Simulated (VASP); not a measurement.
These are PBE GGA, VASP's PBE PAW potentials (set 64) (plane waves; VASP) values and carry that method's errors.

The input files of a VASP run:

### KPOINTS
```
Automatic mesh
0
Gamma
3 3 3
0 0 0
```

### QPOINTS
```
k-points along high-symmetry lines
13
Line-mode
Cartesian
  0.000000   0.000000   0.000000 ! GAMMA
  0.000000   0.258249   0.000000 ! X

  0.000000   0.258249   0.000000 ! X
  0.064562   0.258249   0.064562 ! U

  0.193687   0.193687  -0.000000 ! K
  0.000000   0.000000   0.000000 ! GAMMA

  0.000000   0.000000   0.000000 ! GAMMA
  0.129125   0.129125   0.129125 ! L

  0.129125   0.129125   0.129125 ! L
  0.129125   0.258249  -0.000000 ! W

  0.129125   0.258249  -0.000000 ! W
  0.000000   0.258249   0.000000 ! X
```

### INCAR
```
SYSTEM = Ir
PREC = Accurate
ENCUT = 400
EDIFF = 1E-7
NELM = 100
ALGO = Normal
LREAL = .FALSE.
LASPH = .TRUE.
ISMEAR = 1
SIGMA = 0.1
GGA = PE
LMAXMIX = 6
LWAVE = .FALSE.
LCHARG = .FALSE.
IBRION = 6
NFREE = 2
POTIM = 0.015
NSW = 1
ISIF = 2
LPHON_DISPERSION = .TRUE.
```

File POSCAR:
```
Ir
1.0
  0.0000000000   7.7444526844   7.7444526844
  7.7444526844   0.0000000000   7.7444526844
  7.7444526844   7.7444526844   0.0000000000
Ir
64
Cart
  0.0000000000   0.0000000000   0.0000000000
  1.9361131711   1.9361131711   0.0000000000
  3.8722263422   3.8722263422   0.0000000000
  5.8083395133   5.8083395133   0.0000000000
  1.9361131711   0.0000000000   1.9361131711
  3.8722263422   1.9361131711   1.9361131711
  5.8083395133   3.8722263422   1.9361131711
  7.7444526844   5.8083395133   1.9361131711
  3.8722263422   0.0000000000   3.8722263422
  5.8083395133   1.9361131711   3.8722263422
  7.7444526844   3.8722263422   3.8722263422
  9.6805658555   5.8083395133   3.8722263422
  5.8083395133   0.0000000000   5.8083395133
  7.7444526844   1.9361131711   5.8083395133
  9.6805658555   3.8722263422   5.8083395133
 11.6166790266   5.8083395133   5.8083395133
  0.0000000000   1.9361131711   1.9361131711
  1.9361131711   3.8722263422   1.9361131711
  3.8722263422   5.8083395133   1.9361131711
  5.8083395133   7.7444526844   1.9361131711
  1.9361131711   1.9361131711   3.8722263422
  3.8722263422   3.8722263422   3.8722263422
  5.8083395133   5.8083395133   3.8722263422
  7.7444526844   7.7444526844   3.8722263422
  3.8722263422   1.9361131711   5.8083395133
  5.8083395133   3.8722263422   5.8083395133
  7.7444526844   5.8083395133   5.8083395133
  9.6805658555   7.7444526844   5.8083395133
  5.8083395133   1.9361131711   7.7444526844
  7.7444526844   3.8722263422   7.7444526844
  9.6805658555   5.8083395133   7.7444526844
 11.6166790266   7.7444526844   7.7444526844
  0.0000000000   3.8722263422   3.8722263422
  1.9361131711   5.8083395133   3.8722263422
  3.8722263422   7.7444526844   3.8722263422
  5.8083395133   9.6805658555   3.8722263422
  1.9361131711   3.8722263422   5.8083395133
  3.8722263422   5.8083395133   5.8083395133
  5.8083395133   7.7444526844   5.8083395133
  7.7444526844   9.6805658555   5.8083395133
  3.8722263422   3.8722263422   7.7444526844
  5.8083395133   5.8083395133   7.7444526844
  7.7444526844   7.7444526844   7.7444526844
  9.6805658555   9.6805658555   7.7444526844
  5.8083395133   3.8722263422   9.6805658555
  7.7444526844   5.8083395133   9.6805658555
  9.6805658555   7.7444526844   9.6805658555
 11.6166790266   9.6805658555   9.6805658555
  0.0000000000   5.8083395133   5.8083395133
  1.9361131711   7.7444526844   5.8083395133
  3.8722263422   9.6805658555   5.8083395133
  5.8083395133  11.6166790266   5.8083395133
  1.9361131711   5.8083395133   7.7444526844
  3.8722263422   7.7444526844   7.7444526844
  5.8083395133   9.6805658555   7.7444526844
  7.7444526844  11.6166790266   7.7444526844
  3.8722263422   5.8083395133   9.6805658555
  5.8083395133   7.7444526844   9.6805658555
  7.7444526844   9.6805658555   9.6805658555
  9.6805658555  11.6166790266   9.6805658555
  5.8083395133   5.8083395133  11.6166790266
  7.7444526844   7.7444526844  11.6166790266
  9.6805658555   9.6805658555  11.6166790266
 11.6166790266  11.6166790266  11.6166790266
```

POTCAR, in this order: Ir (PBE.64 set). Program: vasp_std.

Output of the run:

OUTCAR:
```
 ion  position               nearest neighbor table
   1  0.000  0.000  0.000-   2 2.74   4 2.74   5 2.74   8 2.74  13 2.74  14 2.74  17 2.74  20 2.74
                            29 2.74  49 2.74  50 2.74  53 2.74
   2  0.000  0.000  0.250-   1 2.74   3 2.74   5 2.74   6 2.74  14 2.74  15 2.74  17 2.74  18 2.74
                            30 2.74  50 2.74  51 2.74  54 2.74
   3  0.000  0.000  0.500-   2 2.74   4 2.74   6 2.74   7 2.74  15 2.74  16 2.74  18 2.74  19 2.74
                            31 2.74  51 2.74  52 2.74  55 2.74
   4  0.000  0.000  0.750-   1 2.74   3 2.74   7 2.74   8 2.74  13 2.74  16 2.74  19 2.74  20 2.74
                            32 2.74  49 2.74  52 2.74  56 2.74
   5  0.000  0.250  0.000-   1 2.74   2 2.74   6 2.74   8 2.74   9 2.74  12 2.74  17 2.74  21 2.74
                            24 2.74  53 2.74  54 2.74  57 2.74
   6  0.000  0.250  0.250-   2 2.74   3 2.74   5 2.74   7 2.74   9 2.74  10 2.74  18 2.74  21 2.74
                            22 2.74  54 2.74  55 2.74  58 2.74
   7  0.000  0.250  0.500-   3 2.74   4 2.74   6 2.74   8 2.74  10 2.74  11 2.74  19 2.74  22 2.74
                            23 2.74  55 2.74  56 2.74  59 2.74
   8  0.000  0.250  0.750-   1 2.74   4 2.74   5 2.74   7 2.74  11 2.74  12 2.74  20 2.74  23 2.74
                            24 2.74  53 2.74  56 2.74  60 2.74
   9  0.000  0.500  0.000-   5 2.74   6 2.74  10 2.74  12 2.74  13 2.74  16 2.74  21 2.74  25 2.74
                            28 2.74  57 2.74  58 2.74  61 2.74
  10  0.000  0.500  0.250-   6 2.74   7 2.74   9 2.74  11 2.74  13 2.74  14 2.74  22 2.74  25 2.74
                            26 2.74  58 2.74  59 2.74  62 2.74
  11  0.000  0.500  0.500-   7 2.74   8 2.74  10 2.74  12 2.74  14 2.74  15 2.74  23 2.74  26 2.74
                            27 2.74  59 2.74  60 2.74  63 2.74
  12  0.000  0.500  0.750-   5 2.74   8 2.74   9 2.74  11 2.74  15 2.74  16 2.74  24 2.74  27 2.74
                            28 2.74  57 2.74  60 2.74  64 2.74
...
```

**OSZICAR**
```
       N       E                     dE             d eps       ncg     rms          rms(c)
DAV:   1     0.586294361414E+04    0.58629E+04   -0.21341E+05  2760   0.137E+03
DAV:   2    -0.114914424906E+03   -0.59779E+04   -0.58019E+04  2760   0.487E+02
DAV:   3    -0.563584276595E+03   -0.44867E+03   -0.39535E+03  3423   0.125E+02
DAV:   4    -0.602533748690E+03   -0.38949E+02   -0.36997E+02  3960   0.336E+01
DAV:   5    -0.603979681193E+03   -0.14459E+01   -0.14044E+01  3680   0.553E+00    0.113E+02
DAV:   6    -0.573316151273E+03    0.30664E+02   -0.63563E+01  3351   0.208E+01    0.460E+01
DAV:   7    -0.567865508295E+03    0.54506E+01   -0.22553E+01  3760   0.115E+01    0.117E+01
DAV:   8    -0.567521352289E+03    0.34416E+00   -0.44109E-01  3656   0.138E+00    0.166E+00
DAV:   9    -0.567494545917E+03    0.26806E-01   -0.10347E-01  3184   0.927E-01    0.141E-01
DAV:  10    -0.567495266881E+03   -0.72096E-03   -0.27446E-03  4135   0.109E-01    0.137E-01
DAV:  11    -0.567495352094E+03   -0.85213E-04   -0.20082E-04  3856   0.285E-02    0.361E-03
DAV:  12    -0.567495352226E+03   -0.13229E-06   -0.70577E-06  3518   0.350E-03    0.281E-03
DAV:  13    -0.567495350266E+03    0.19603E-05   -0.35943E-07  2296   0.953E-04    0.527E-04
DAV:  14    -0.567495350150E+03    0.11578E-06   -0.55202E-08  1768   0.627E-04    0.232E-04
DAV:  15    -0.567495350285E+03   -0.13490E-06   -0.13426E-08  1688   0.239E-04    0.267E-04
DAV:  16    -0.567495350224E+03    0.60849E-07   -0.11008E-08  1592   0.296E-04
   1 F= -.56749535E+03 E0= -.56751356E+03  d E =0.546274E-01
 Found     1 degrees of freedom:
       N       E                     dE             d eps       ncg     rms          rms(c)
DAV:   1    -0.567492514039E+03    0.28362E-02   -0.93651E-01  4172   0.135E+00    0.117E-01
DAV:   2    -0.567493739763E+03   -0.12257E-02   -0.12424E-02  5078   0.257E-01    0.146E-01
DAV:   3    -0.567493692076E+03    0.47687E-04   -0.67802E-04  6160   0.787E-02    0.969E-02
DAV:   4    -0.567493651200E+03    0.40876E-04   -0.84338E-05  6136   0.316E-02    0.929E-02
DAV:   5    -0.567493620386E+03    0.30814E-04   -0.22860E-04  6264   0.451E-02    0.701E-02
DAV:   6    -0.567493577429E+03    0.42958E-04   -0.14206E-04  6656   0.479E-02    0.244E-02
DAV:   7    -0.567493573914E+03    0.35143E-05   -0.34833E-05  6560   0.235E-02    0.133E-02
DAV:   8    -0.567493572465E+03    0.14489E-05   -0.56971E-06  6383   0.968E-03    0.672E-03
DAV:   9    -0.567493572229E+03    0.23664E-06   -0.14416E-06  6302   0.485E-03    0.456E-03
DAV:  10    -0.567493572136E+03    0.93030E-07   -0.89576E-07  5416   0.295E-03
   2 F= -.56749357E+03 E0= -.56751177E+03  d E =0.545829E-01
       N       E                     dE             d eps       ncg     rms          rms(c)
DAV:   1    -0.567489660004E+03    0.39122E-02   -0.33333E+00  4156   0.239E+00    0.261E-01
DAV:   2    -0.567494356285E+03   -0.46963E-02   -0.47972E-02  5436   0.515E-01    0.310E-01
DAV:   3    -0.567494023050E+03    0.33323E-03   -0.23491E-03  6320   0.175E-01    0.188E-01
DAV:   4    -0.567493837478E+03    0.18557E-03   -0.47098E-04  6320   0.784E-02    0.176E-01
DAV:   5    -0.567493756824E+03    0.80654E-04   -0.85015E-04  6392   0.939E-02    0.138E-01
DAV:   6    -0.567493601223E+03    0.15560E-03   -0.54069E-04  6672   0.937E-02    0.532E-02
DAV:   7    -0.567493577554E+03    0.23669E-04   -0.13819E-04  6576   0.478E-02    0.229E-02
DAV:   8    -0.567493574191E+03    0.33635E-05   -0.25219E-05  6375   0.188E-02    0.145E-02
DAV:   9    -0.567493572361E+03    0.18301E-05   -0.70486E-06  6584   0.111E-02    0.765E-03
DAV:  10    -0.567493572350E+03    0.10870E-07   -0.26380E-06  6184   0.570E-03    0.474E-03
DAV:  11    -0.567493572118E+03    0.23158E-06   -0.77565E-07  5472   0.395E-03    0.211E-03
DAV:  12    -0.567493572090E+03    0.27707E-07   -0.10739E-07  2346   0.148E-03
   3 F= -.56749357E+03 E0= -.56751177E+03  d E =0.545829E-01
```

### OUTCAR
```
------------------------ aborting loop because EDIFF is reached ----------------------------------------
  FORCE on cell =-STRESS in cart. coord.  units (eV):
  Direction    XX          YY          ZZ          XY          YZ          ZX
  --------------------------------------------------------------------------------------
  Total       -1.8496543     -1.8554976     -1.8554976      0.0000000     -0.0000000     -0.0000000
  in kB       -3.1900608     -3.2001385     -3.2001385      0.0000000     -0.0000000     -0.0000000
  external PRESSURE =      -3.1967793 kB  Pullay stress =       0.0000000 kB
  volume of cell :      928.97
      direct lattice vectors                 reciprocal lattice vectors
     0.000000000  7.744452684  7.744452684    -0.064562342  0.064562342  0.064562342
     7.744452684  0.000000000  7.744452684     0.064562342 -0.064562342  0.064562342
     7.744452684  7.744452684  0.000000000     0.064562342  0.064562342 -0.064562342
 POSITION                                       TOTAL-FORCE (eV/Angst)
 -----------------------------------------------------------------------------------
     -0.01500      0.00000      0.00000         0.237147      0.000000      0.000000
      1.93611      1.93611      0.00000        -0.022578     -0.022562      0.000000
      3.87223      3.87223      0.00000        -0.004715     -0.004612      0.000000
      5.80834      5.80834      0.00000        -0.024026     -0.024277      0.000000
      1.93611      0.00000      1.93611        -0.022578      0.000000     -0.022562
      3.87223      1.93611      1.93611        -0.002090     -0.001521     -0.001521
      5.80834      3.87223      1.93611        -0.001011     -0.001558      0.000669
      7.74445      5.80834      1.93611         0.001999      0.000254     -0.000254
      3.87223      0.00000      3.87223        -0.004715      0.000000     -0.004612
      5.80834      1.93611      3.87223        -0.001011      0.000669     -0.001558
      7.74445      3.87223      3.87223        -0.000196      0.000000      0.000000
      9.68057      5.80834      3.87223        -0.000927      0.000674     -0.001592
      5.80834      0.00000      5.80834        -0.024026      0.000000     -0.024277
      7.74445      1.93611      5.80834         0.001999     -0.000254      0.000254
      9.68057      3.87223      5.80834        -0.000927     -0.001592      0.000674
     11.61668      5.80834      5.80834        -0.002070     -0.001627     -0.001627
      0.00000      1.93611      1.93611         0.001999     -0.000254     -0.000254
      1.93611      3.87223      1.93611        -0.000927     -0.001592     -0.000674
      3.87223      5.80834      1.93611        -0.002070     -0.001627      0.001627
      5.80834      7.74445      1.93611        -0.024026      0.000000      0.024277
      1.93611      1.93611      3.87223        -0.000927     -0.000674     -0.001592
      3.87223      3.87223      3.87223        -0.001816      0.000000      0.000000
      5.80834      5.80834      3.87223        -0.001011     -0.000669      0.001558
      7.74445      7.74445      3.87223         0.004316      0.000000     -0.000016
      3.87223      1.93611      5.80834        -0.002070      0.001627     -0.001627
      5.80834      3.87223      5.80834        -0.001011      0.001558     -0.000669
      7.74445      5.80834      5.80834         0.000446     -0.000038     -0.000038
      9.68057      7.74445      5.80834         0.000134      0.000000     -0.001240
      5.80834      1.93611      7.74445        -0.024026      0.024277      0.000000
      7.74445      3.87223      7.74445         0.004316     -0.000016      0.000000
      9.68057      5.80834      7.74445         0.000134     -0.001240      0.000000
     11.61668      7.74445      7.74445        -0.011449      0.000000      0.000000
      0.00000      3.87223      3.87223        -0.000196      0.000000      0.000000
      1.93611      5.80834      3.87223        -0.000927      0.000674      0.001592
      3.87223      7.74445      3.87223        -0.004715      0.000000      0.004612
      5.80834      9.68057      3.87223        -0.001011      0.000669      0.001558
      1.93611      3.87223      5.80834        -0.000927      0.001592      0.000674
      3.87223      5.80834      5.80834        -0.002090      0.001521      0.001521
      5.80834      7.74445      5.80834         0.000102      0.000000      0.001185
      7.74445      9.68057      5.80834         0.000446      0.000038     -0.000038
      3.87223      3.87223      7.74445        -0.004715      0.004612      0.000000
      5.80834      5.80834      7.74445         0.000102      0.001185      0.000000
      7.74445      7.74445      7.74445        -0.000976      0.000000      0.000000
      9.68057      9.68057      7.74445         0.000134      0.001240      0.000000
      5.80834      3.87223      9.68057        -0.001011      0.001558      0.000669
      7.74445      5.80834      9.68057         0.000446     -0.000038      0.000038
      9.68057      7.74445      9.68057         0.000134      0.000000      0.001240
     11.61668      9.68057      9.68057        -0.002070      0.001627      0.001627
      0.00000      5.80834      5.80834         0.001999      0.000254      0.000254
      1.93611      7.74445      5.80834        -0.022578      0.000000      0.022562
      3.87223      9.68057      5.80834        -0.002090     -0.001521      0.001521
      5.80834     11.61668      5.80834        -0.001011     -0.001558     -0.000669
      1.93611      5.80834      7.74445        -0.022578      0.022562      0.000000
      3.87223      7.74445      7.74445        -0.011267      0.000000      0.000000
      5.80834      9.68057      7.74445         0.000102     -0.001185      0.000000
      7.74445     11.61668      7.74445         0.004316      0.000016      0.000000
      3.87223      5.80834      9.68057        -0.002090      0.001521     -0.001521
      5.80834      7.74445      9.68057         0.000102      0.000000     -0.001185
      7.74445      9.68057      9.68057         0.000446      0.000038      0.000038
      9.68057     11.61668      9.68057        -0.000927      0.001592     -0.000674
      5.80834      5.80834     11.61668        -0.001011     -0.000669     -0.001558
      7.74445      7.74445     11.61668         0.004316      0.000000      0.000016
      9.68057      9.68057     11.61668        -0.000927     -0.000674      0.001592
     11.61668     11.61668     11.61668        -0.001816      0.000000      0.000000
 -----------------------------------------------------------------------------------
    total drift:                                0.000049     -0.000000     -0.000000
  FREE ENERGIE OF THE ION-ELECTRON SYSTEM (eV)
  ---------------------------------------------------
  free  energy   TOTEN  =      -567.4935720904 eV

  energy  without entropy=     -567.5481549513  energy(sigma->0) =     -567.51176638
```
(Selected blocks of OUTCAR.)

The cell is a supercell, built from Ir (fcc).
